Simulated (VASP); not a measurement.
Input:

```xyz
20
Lattice="3.1668 0.0000 0.0000 0.0000 4.4786 0.0000 0.0000 0.0000 30.8965" Properties=species:S:1:pos:R:3 pbc="T T T"
Ta     0.0000     0.0000     8.5029
Ta     1.5834     2.2393     9.7935
Ta     0.0000     0.0000    11.4661
Ta     1.5834     2.2393    13.0955
Ta     0.0000     0.0000    14.6851
Ta     1.5834     2.2393    16.2114
Ta     0.0000     0.0000    17.8010
Ta     1.5834     2.2393    19.4304
Ta     0.0000     0.0000    21.1030
Ta     1.5834     2.2393    22.3936
C      1.5834     0.0000     9.8870
C      0.0000     2.2393     8.2954
C      1.5834     0.0000    13.0611
C      0.0000     2.2393    11.4911
C      1.5834     0.0000    16.2468
C      0.0000     2.2393    14.6497
C      1.5834     0.0000    19.4054
C      0.0000     2.2393    17.8354
C      1.5834     0.0000    22.6011
C      0.0000     2.2393    21.0095
```

Calculation: PBE GGA, VASP's PBE PAW potentials (set 64) (plane waves; VASP 6.6.1). Run with PREC = Normal, LREAL = Auto, 450 eV cut-off, 9×6×1 Γ-centred mesh, first-order Methfessel-Paxton smearing of 0.10 eV, potentials Ta_pv C.

Unless said otherwise, spin-orbit coupling is left out, though it shifts the bands of the heavy elements here.

Q: Predict the energy per atom (σ→0), band gap (on the k-mesh) with the smallest direct gap where there is one.

A: 
```yaml
band gap (on the k-mesh): none (metal, semimetal or under 0.01 eV)
energy per atom (σ→0): -10.816 eV/atom
```

Only differences to runs with the same potentials and settings are physical.

The cell is a thin slab with vacuum, built from TaC (rock salt): (110) face.
